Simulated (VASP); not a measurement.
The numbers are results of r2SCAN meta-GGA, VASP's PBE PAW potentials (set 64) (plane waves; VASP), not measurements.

VASP input:

**INCAR**
```
SIGMA  =  0.1   ! width (eV)
LORBIT  =  10
ISPIN  =  2   ! spin-polarised
IBRION  =  2
ALGO  =  Normal   ! blocked Davidson
PREC  =  Accurate
NSW  =  60
LCHARG  =  F
ISMEAR  =  1   ! Methfessel-Paxton
EDIFF  =  1E-6   ! SCF stop (eV)
EDIFFG  =  -0.01   ! ionic stop
LREAL  =  F   ! projection in real space or not
NELM  =  100   ! most electronic steps
LMAXMIX  =  4   ! l cut-off of mixed one-centre charges
ISIF  =  3   ! ions, shape and volume
ENCUT  =  400   ! plane-wave cut-off (eV)
SYSTEM  =  Ni
METAGGA  =  R2SCAN
LWAVE  =  F
LASPH  =  T   ! aspherical one-centre terms
LMIXTAU  =  T
```

**POSCAR**
```
Ni
1
    0.0000000000     1.7375750000     1.7375750000
    1.7375750000     0.0000000000     1.7375750000
    1.7375750000     1.7375750000     0.0000000000
Ni
1
Direct
  0.0000000000   0.0000000000   0.0000000000
```

KPOINTS:
```
Automatic mesh
0
Gamma
16 16 16
0 0 0
```

POTCAR, in this order: Ni (PBE.64 set). Program: vasp_std. The INCAR's line for the spin-polarised start is left out here.

Output of the run:

### OUTCAR
```
 ion  position               nearest neighbor table
   1  0.000  0.000  0.000-
  LATTYP: Found a face centered cubic cell.
 ALAT       =     3.4751500000
 Subroutine PRICEL returns:
 Original cell was already a primitive cell.
 Subroutine GETGRP returns: Found 48 space group operations
The static configuration has the point symmetry O_h .
The dynamic configuration has the point symmetry O_h .
The overall configuration has the point symmetry O_h .
 Subroutine INISYM returns: Found 48 space group operations
 Subroutine IBZKPT returns following result:
 Found    145 irreducible k-points:

 Following reciprocal coordinates:
            Coordinates               Weight
  0.000000  0.000000  0.000000      1.000000
  0.062500  0.000000  0.000000      8.000000
  0.125000  0.000000  0.000000      8.000000
  0.187500  0.000000  0.000000      8.000000
  0.250000  0.000000  0.000000      8.000000
  0.312500  0.000000  0.000000      8.000000
  0.375000  0.000000  0.000000      8.000000
  0.437500  0.000000  0.000000      8.000000
  0.500000  0.000000  0.000000      4.000000
  0.062500  0.062500  0.000000      6.000000
  0.125000  0.062500  0.000000     24.000000
  0.187500  0.062500  0.000000     24.000000
  0.250000  0.062500  0.000000     24.000000
  0.312500  0.062500  0.000000     24.000000
  0.375000  0.062500  0.000000     24.000000
  0.437500  0.062500  0.000000     24.000000
  0.500000  0.062500  0.000000     24.000000
 -0.437500  0.062500  0.000000     24.000000
 -0.375000  0.062500  0.000000     24.000000
 -0.312500  0.062500  0.000000     24.000000
 -0.250000  0.062500  0.000000     24.000000
 -0.187500  0.062500  0.000000     24.000000
 -0.125000  0.062500  0.000000     24.000000
 -0.062500  0.062500  0.000000     12.000000
  0.125000  0.125000  0.000000      6.000000
  0.187500  0.125000  0.000000     24.000000
  0.250000  0.125000  0.000000     24.000000
  0.312500  0.125000  0.000000     24.000000
  0.375000  0.125000  0.000000     24.000000
  0.437500  0.125000  0.000000     24.000000
  0.500000  0.125000  0.000000     24.000000
 -0.437500  0.125000  0.000000     24.000000
 -0.375000  0.125000  0.000000     24.000000
 -0.312500  0.125000  0.000000     24.000000
 -0.250000  0.125000  0.000000     24.000000
 -0.187500  0.125000  0.000000     24.000000
 -0.125000  0.125000  0.000000     12.000000
  0.187500  0.187500  0.000000      6.000000
  0.250000  0.187500  0.000000     24.000000
  0.312500  0.187500  0.000000     24.000000
   k-points           NKPTS =    145   k-points in BZ     NKDIM =    145   number of bands    NBANDS=      9
   number of dos      NEDOS =    301   number of ions     NIONS =      1
   total plane-waves  NPLWV =   4096
   dimension x,y,z NGX =    16 NGY =   16 NGZ =   16
   dimension x,y,z NGXF=    32 NGYF=   32 NGZF=   32
   ions per type =               1
   PREC   = accura    normal or accurate (medium, high low for compatibility)
   ISTART =      0    job   : 0-new  1-cont  2-samecut
   ICHARG =      2    charge: 1-file 2-atom 10-const
   ISPIN  =      2    spin polarized calculation?
   LNONCOLLINEAR =      F non collinear calculations
   LSORBIT =      F    spin-orbit coupling
   INIWAV =      1    electr: 0-lowe 1-rand  2-diag
   ENCUT  =  400.0 eV  29.40 Ry    5.42 a.u.   4.01  4.01  4.01*2*pi/ulx,y,z
   NELM   =    100;   NELMIN=  2; NELMDL= -5     # of ELM steps
   EDIFF  = 0.1E-05   stopping-criterion for ELM
   LREAL  =      F    real-space projection
   NLSPLINE    = F    spline interpolate recip. space projectors
   LMAXMIX     =    4 max onsite mixed and CHGCAR
...
```

File OSZICAR:
```
       N       E                     dE             d eps       ncg     rms          rms(c)
DAV:   1     0.116272398791E+02    0.11627E+02   -0.42741E+03  5452   0.122E+03
DAV:   2    -0.139031170069E+02   -0.25530E+02   -0.24502E+02  5294   0.156E+02
DAV:   3    -0.142677467255E+02   -0.36463E+00   -0.36423E+00  6132   0.246E+01
DAV:   4    -0.142714108045E+02   -0.36641E-02   -0.36636E-02  5906   0.212E+00
DAV:   5    -0.142715157200E+02   -0.10492E-03   -0.10491E-03  6210   0.310E-01    0.110E+01
DAV:   6    -0.125003032626E+02    0.17712E+01   -0.28484E+01  5526   0.898E+01    0.870E+00
DAV:   7    -0.119540084449E+02    0.54629E+00   -0.76636E+00  5567   0.385E+01    0.245E+00
DAV:   8    -0.119492087478E+02    0.47997E-02   -0.38642E-02  5330   0.240E+00    0.173E+00
DAV:   9    -0.119409390042E+02    0.82697E-02   -0.62745E-02  5711   0.375E+00    0.536E-01
DAV:  10    -0.119419636398E+02   -0.10246E-02   -0.28783E-02  6208   0.233E+00    0.223E-01
DAV:  11    -0.119419473161E+02    0.16324E-04   -0.12293E-02  5471   0.170E+00    0.190E-01
DAV:  12    -0.119418453677E+02    0.10195E-03   -0.30340E-03  5729   0.848E-01    0.303E-02
DAV:  13    -0.119418539902E+02   -0.86225E-05   -0.33742E-05  5670   0.875E-02    0.126E-02
DAV:  14    -0.119418565950E+02   -0.26048E-05   -0.33774E-06  5083   0.227E-02    0.543E-03
DAV:  15    -0.119418571746E+02   -0.57962E-06   -0.21520E-06  2784   0.210E-02
   1 F= -.11941857E+02 E0= -.11942056E+02  d E =-.119419E+02  mag=     0.7504
       N       E                     dE             d eps       ncg     rms          rms(c)
DAV:   1    -0.119443756683E+02   -0.25191E-02   -0.39918E-02  5470   0.349E+00    0.428E-01
DAV:   2    -0.119425045212E+02    0.18711E-02   -0.38627E-02  5538   0.300E+00    0.258E-01
DAV:   3    -0.119418990056E+02    0.60552E-03   -0.66837E-03  5610   0.126E+00    0.818E-02
DAV:   4    -0.119418710436E+02    0.27962E-04   -0.12930E-04  6020   0.100E-01    0.363E-02
DAV:   5    -0.119418665300E+02    0.45136E-05   -0.21579E-05  6310   0.584E-02    0.116E-02
DAV:   6    -0.119418678811E+02   -0.13511E-05   -0.41669E-06  3716   0.279E-02    0.598E-03
DAV:   7    -0.119418699399E+02   -0.20587E-05   -0.27927E-06  3070   0.163E-02    0.329E-03
DAV:   8    -0.119418701350E+02   -0.19517E-06   -0.89262E-07  2635   0.127E-02
   2 F= -.11941870E+02 E0= -.11942064E+02  d E =-.129605E-04  mag=     0.7519
       N       E                     dE             d eps       ncg     rms          rms(c)
DAV:   1    -0.119422937830E+02   -0.42384E-03   -0.63417E-03  5450   0.139E+00    0.172E-01
DAV:   2    -0.119419949590E+02    0.29882E-03   -0.61407E-03  5525   0.120E+00    0.104E-01
DAV:   3    -0.119418947005E+02    0.10026E-03   -0.10743E-03  5595   0.504E-01    0.325E-02
DAV:   4    -0.119418924656E+02    0.22350E-05   -0.19806E-05  5989   0.394E-02    0.145E-02
DAV:   5    -0.119418892886E+02    0.31770E-05   -0.33042E-06  5224   0.231E-02    0.456E-03
DAV:   6    -0.119418890331E+02    0.25551E-06   -0.71771E-07  2632   0.121E-02
   3 F= -.11941889E+02 E0= -.11942084E+02  d E =-.318585E-04  mag=     0.7514
       N       E                     dE             d eps       ncg     rms          rms(c)
DAV:   1    -0.119419827442E+02   -0.93456E-04   -0.14910E-03  5469   0.676E-01    0.833E-02
DAV:   2    -0.119419121442E+02    0.70600E-04   -0.14348E-03  5533   0.583E-01    0.504E-02
DAV:   3    -0.119418877564E+02    0.24388E-04   -0.24922E-04  5284   0.244E-01    0.157E-02
DAV:   4    -0.119418876039E+02    0.15251E-06   -0.47853E-06  4919   0.194E-02
   4 F= -.11941888E+02 E0= -.11942083E+02  d E =-.304293E-04  mag=     0.7511
       N       E                     dE             d eps       ncg     rms          rms(c)
DAV:   1    -0.119419240306E+02   -0.36274E-04   -0.56268E-04  5430   0.407E-01    0.516E-02
DAV:   2    -0.119418969178E+02    0.27113E-04   -0.56931E-04  5517   0.365E-01    0.322E-02
DAV:   3    -0.119418887564E+02    0.81614E-05   -0.10056E-04  5016   0.154E-01    0.100E-02
DAV:   4    -0.119418878262E+02    0.93014E-06   -0.15756E-06  2949   0.113E-02
   5 F= -.11941888E+02 E0= -.11942084E+02  d E =-.306517E-04  mag=     0.7511
```

**OUTCAR**
```
------------------------ aborting loop because EDIFF is reached ----------------------------------------
  FORCE on cell =-STRESS in cart. coord.  units (eV):
  Direction    XX          YY          ZZ          XY          YZ          ZX
  --------------------------------------------------------------------------------------
  Total       -0.0086873     -0.0086873     -0.0086873      0.0000000      0.0000000      0.0000000
  in kB       -1.3240322     -1.3240322     -1.3240322      0.0000000      0.0000000      0.0000000
  external PRESSURE =      -1.3240322 kB  Pullay stress =       0.0000000 kB
  volume of cell :       10.51
      direct lattice vectors                 reciprocal lattice vectors
     0.000000000  1.738692371  1.738692371    -0.287572436  0.287572436  0.287572436
     1.738692371  0.000000000  1.738692371     0.287572436 -0.287572436  0.287572436
     1.738692371  1.738692371  0.000000000     0.287572436  0.287572436 -0.287572436
 POSITION                                       TOTAL-FORCE (eV/Angst)
 -----------------------------------------------------------------------------------
      0.00000      0.00000      0.00000        -0.000000     -0.000000     -0.000000
 -----------------------------------------------------------------------------------
    total drift:                                0.000000      0.000000      0.000000
  FREE ENERGIE OF THE ION-ELECTRON SYSTEM (eV)
  ---------------------------------------------------
  free  energy   TOTEN  =       -11.9418878262 eV

  energy  without entropy=      -11.9424768084  energy(sigma->0) =      -11.94208415

 total charge

# of ion       s       p       d       tot
------------------------------------------
    1        0.531   0.551   8.323   9.406

 magnetization (x)

# of ion       s       p       d       tot
------------------------------------------
    1       -0.009  -0.043   0.822   0.770

 reached required accuracy - stopping structural energy minimisation
```
(Selected blocks of OUTCAR.)

### CONTCAR
```
Ni
   1.00000000000000
     0.0000000000000000    1.7386923710934170    1.7386923710934170
     1.7386923710934170    0.0000000000000000    1.7386923710934170
     1.7386923710934170    1.7386923710934170    0.0000000000000000
  Ni
     1
Direct
     0.0000000000000000    0.0000000000000000    0.0000000000000000
```

The run has a spin-polarised start.

The structure comes from a computed database's Ni entry (Fm-3m); how it stands against other phases isn't given here. This run relaxes it. Symmetry was kept, so distortions that lower it aren't found.
